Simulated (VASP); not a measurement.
All values below come from PBE GGA, VASP's PBE PAW potentials (set 64) (plane waves; VASP 6.6.1).

A VASP calculation is set up with these files.

### INCAR
```
# general
SYSTEM   =  Ge(111) with 1 NH2 and H
PREC     =  Normal
ENCUT    =  450
LREAL    =  Auto
LASPH    =  .TRUE.
SYMPREC  =  1E-4

# electronic loop
EDIFF    =  1E-6
NELM     =  100
NELMIN   =  4
ALGO     =  Normal
LMAXMIX  =  4

# smearing
ISMEAR   =  0
SIGMA    =  0.05

# functional
GGA      =  PE

# output
LWAVE    =  .FALSE.
LCHARG   =  .FALSE.
LORBIT   =  11
LVHAR    =  .TRUE.

# other
LDIPOL   =  .TRUE.
IDIPOL   =  3
DIPOL    =  0.5 0.5 0.5
```

File KPOINTS:
```
Automatic mesh
0
Gamma
4 4 1
0 0 0
```

**POSCAR**
```
Ge(111) with 1 NH2 and H
1.0
  8.1458700000   0.0000000000   0.0000000000
 -4.0729350000   7.0545300000   0.0000000000
  0.0000000000   0.0000000000  29.7279970000
Ge H N
32 9 1
Cartesian
  0.0026083434   0.0010557824   9.1088954002
  0.0017479135   2.3526631290   9.9019012576
  0.0008698710   2.3518212146  12.3947908522
  2.0373029588   1.1761773860  13.2377473460
  2.0403181155   1.1783768100  15.7341205177
 -0.0020577050   0.0060003737  16.5609547102
  8.1332636577   0.0000964058  19.0528997809
  0.0026753175   2.3510981704  19.8511703446
 -2.0344828948   3.5286110340   9.1082493365
 -2.0343994685   5.8794928645   9.9059373624
 -2.0363202007   5.8780707298  12.3992098773
  0.0004805102   4.7026455719  13.2387291844
  0.0046395866   4.7055847438  15.7359309557
 -2.0323090802   3.5315731852  16.5689002071
  6.1036031330   3.5158247964  19.0630707840
 -2.0610779132   5.8642233407  19.8823527661
  4.0751279183   0.0008910415   9.1082304682
  4.0738964664   2.3529505771   9.9010612039
  4.0719124832   2.3527990747  12.3915049513
  6.1074662475   1.1764099287  13.2329861576
  6.1041720638   1.1812676886  15.7281207302
  4.0723714272   0.0001607558  16.5794487855
 -0.0243801613   7.0413688544  19.0687566736
  4.0683226117   2.3375163476  19.8569596105
  2.0382168150   3.5289431006   9.1057589152
  2.0386358243   5.8794311204   9.9026321234
  2.0368066773   5.8778097792  12.3957417735
  4.0728328516   4.7023681102  13.2394321356
  4.0718969661   4.7036319955  15.7362508647
  2.0367571912   3.5269494953  16.5831068423
  2.0406072710   3.5344292265  19.0713013069
  2.0232100897   5.8878671701  19.8581347493
  0.0009008465   0.0001326414   7.5387027047
 -2.0355076994   3.5276363808   7.5382556908
  0.0007898618   7.0544890414   7.5383064127
  2.0368188061   3.5276462832   7.5362980308
 -2.7298350823   6.4725240561  22.1773045214
 -2.0924128489   4.9534190477  22.1738809650
 -0.0007023267   2.3473749080  21.4221753428
  2.0405319784   5.8813712319  21.4264754738
  4.0751030958   2.3534868604  21.4263575190
 -1.9852467126   5.8918181746  21.7837647769
```

POTCAR, in this order: Ge H N (PBE.64 set). Program: vasp_std. Read from the step before: WAVECAR.

The run wrote:

**OSZICAR**
```
       N       E                     dE             d eps       ncg     rms          rms(c)
DAV:   1    -0.181054779074E+03   -0.18105E+03   -0.43284E-06  2188   0.950E-03    0.179E-03
DAV:   2    -0.181054778801E+03    0.27332E-06   -0.18200E-06  1864   0.755E-03    0.127E-03
DAV:   3    -0.181054778754E+03    0.46756E-07   -0.42518E-07  1115   0.240E-03    0.913E-04
DAV:   4    -0.181054778751E+03    0.35125E-08   -0.24104E-07  1035   0.136E-03
   1 F= -.18105478E+03 E0= -.18105478E+03  d E =-.602771E-05
```

### OUTCAR
```
------------------------ aborting loop because EDIFF is reached ----------------------------------------
  FORCE on cell =-STRESS in cart. coord.  units (eV):
  Direction    XX          YY          ZZ          XY          YZ          ZX
  --------------------------------------------------------------------------------------
  Total        1.3512571      1.4788800     -1.6458288     -0.0534723     -0.0657257      0.0515107
  in kB        1.2672939      1.3869867     -1.5435619     -0.0501497     -0.0616417      0.0483100
  external PRESSURE =       0.3702396 kB  Pullay stress =       0.0000000 kB
  volume of cell :     1708.33
      direct lattice vectors                 reciprocal lattice vectors
     8.145870000  0.000000000  0.000000000     0.122761596  0.070876444  0.000000000
    -4.072935000  7.054530000  0.000000000     0.000000000  0.141752888  0.000000000
     0.000000000  0.000000000 29.727997000     0.000000000  0.000000000  0.033638324
 POSITION                                       TOTAL-FORCE (eV/Angst)
 -----------------------------------------------------------------------------------
      0.00261      0.00106      9.10890         0.002058     -0.006218      0.002866
      0.00175      2.35266      9.90190         0.002095      0.001709      0.004360
      0.00087      2.35182     12.39479         0.000546     -0.003397      0.007527
      2.03730      1.17618     13.23775        -0.011763     -0.002740      0.007345
      2.04032      1.17838     15.73412        -0.002600     -0.000152     -0.002629
     -0.00206      0.00600     16.56095         0.000672      0.010792     -0.001009
      8.13326      0.00010     19.05290         0.000597     -0.001453     -0.012935
      0.00268      2.35110     19.85117        -0.013992     -0.010049      0.005536
     -2.03448      3.52861      9.10825        -0.000097      0.003596      0.007386
     -2.03440      5.87949      9.90594        -0.002311     -0.004360      0.012272
     -2.03632      5.87807     12.39921         0.000221      0.000279     -0.007674
      0.00048      4.70265     13.23873         0.000019     -0.001468      0.003317
      0.00464      4.70558     15.73593         0.011286      0.003146     -0.013838
     -2.03231      3.53157     16.56890        -0.005896      0.009754      0.005663
      6.10360      3.51582     19.06307         0.007474      0.008070     -0.015545
     -2.06108      5.86422     19.88235        -0.001928      0.004268     -0.021164
      4.07513      0.00089      9.10823         0.001019     -0.001441      0.011871
      4.07390      2.35295      9.90106        -0.003741     -0.003006     -0.008706
      4.07191      2.35280     12.39150         0.005282     -0.007132      0.002588
      6.10747      1.17641     13.23299         0.004126      0.007301     -0.009400
      6.10417      1.18127     15.72812         0.001880     -0.015383      0.016883
      4.07237      0.00016     16.57945        -0.000163      0.005520      0.003011
     -0.02438      7.04137     19.06876         0.014479      0.008223     -0.010363
      4.06832      2.33752     19.85696        -0.002783     -0.000875      0.013569
      2.03822      3.52894      9.10576        -0.002752     -0.001234      0.006457
      2.03864      5.87943      9.90263        -0.002969      0.000893      0.007832
      2.03681      5.87781     12.39574         0.003083      0.002640     -0.001644
      4.07283      4.70237     13.23943        -0.003611     -0.000955     -0.005279
      4.07190      4.70363     15.73625        -0.000405     -0.000891     -0.003811
      2.03676      3.52695     16.58311         0.003259      0.007288     -0.014748
      2.04061      3.53443     19.07130        -0.000486     -0.002491      0.015714
      2.02321      5.88787     19.85813        -0.005510      0.007911      0.015642
      0.00090      0.00013      7.53870         0.002549     -0.001213      0.006532
     -2.03551      3.52764      7.53826         0.001393      0.002035      0.003814
      0.00079      7.05449      7.53831        -0.000984     -0.002054      0.002518
      2.03682      3.52765      7.53630        -0.000619      0.000855     -0.003267
     -2.72984      6.47252     22.17730         0.026622     -0.013382     -0.006386
     -2.09241      4.95342     22.17388        -0.008973     -0.013834      0.003303
     -0.00070      2.34737     21.42218        -0.001730     -0.005067      0.006137
      2.04053      5.88137     21.42648        -0.001310      0.002687     -0.008408
      4.07510      2.35349     21.42636        -0.002440     -0.004063     -0.007972
     -1.98525      5.89182     21.78376        -0.011595      0.015890     -0.017366
 -----------------------------------------------------------------------------------
    total drift:                                0.002378      0.035338      0.403988
  FREE ENERGIE OF THE ION-ELECTRON SYSTEM (eV)
  ---------------------------------------------------
  free  energy   TOTEN  =      -181.0547787507 eV

  energy  without entropy=     -181.0547727230  energy(sigma->0) =     -181.05477574

 total charge

# of ion       s       p       d       tot
------------------------------------------
    1        1.109   1.282   0.067   2.459
    2        1.123   1.233   0.054   2.410
    3        1.129   1.212   0.054   2.396
    4        1.132   1.208   0.054   2.394
    5        1.131   1.209   0.054   2.395
    6        1.130   1.213   0.054   2.397
    7        1.126   1.236   0.054   2.416
    8        1.109   1.283   0.068   2.460
    9        1.109   1.283   0.068   2.459
   10        1.123   1.232   0.054   2.409
   11        1.129   1.213   0.054   2.396
   12        1.132   1.208   0.054   2.394
   13        1.131   1.210   0.054   2.395
   14        1.130   1.212   0.054   2.397
   15        1.125   1.237   0.054   2.415
   16        1.106   1.221   0.106   2.433
   17        1.109   1.282   0.067   2.459
   18        1.123   1.234   0.054   2.411
   19        1.129   1.213   0.054   2.397
   20        1.132   1.209   0.054   2.395
   21        1.132   1.207   0.054   2.394
   22        1.130   1.214   0.054   2.398
   23        1.129   1.233   0.054   2.415
   24        1.109   1.284   0.068   2.460
   25        1.109   1.283   0.068   2.460
   26        1.123   1.233   0.054   2.410
   27        1.129   1.213   0.054   2.396
   28        1.132   1.208   0.054   2.394
   29        1.132   1.208   0.054   2.394
   30        1.129   1.214   0.054   2.397
   31        1.123   1.234   0.054   2.411
   32        1.109   1.284   0.068   2.461
   33        0.527   0.011   0.000   0.538
   34        0.527   0.011   0.000   0.538
   35        0.527   0.011   0.000   0.538
   36        0.528   0.011   0.000   0.538
   37        0.636   0.081   0.000   0.717
   38        0.637   0.081   0.000   0.719
   39        0.529   0.011   0.000   0.540
   40        0.528   0.011   0.000   0.539
   41        0.528   0.011   0.000   0.539
   42        1.237   2.619   0.000   3.856
...
```
(Selected blocks of OUTCAR.)

At this cut-off the stress carries a Pulay error, which pulls relaxed volumes low.

The cell is a thin slab with vacuum, built from Ge (diamond).
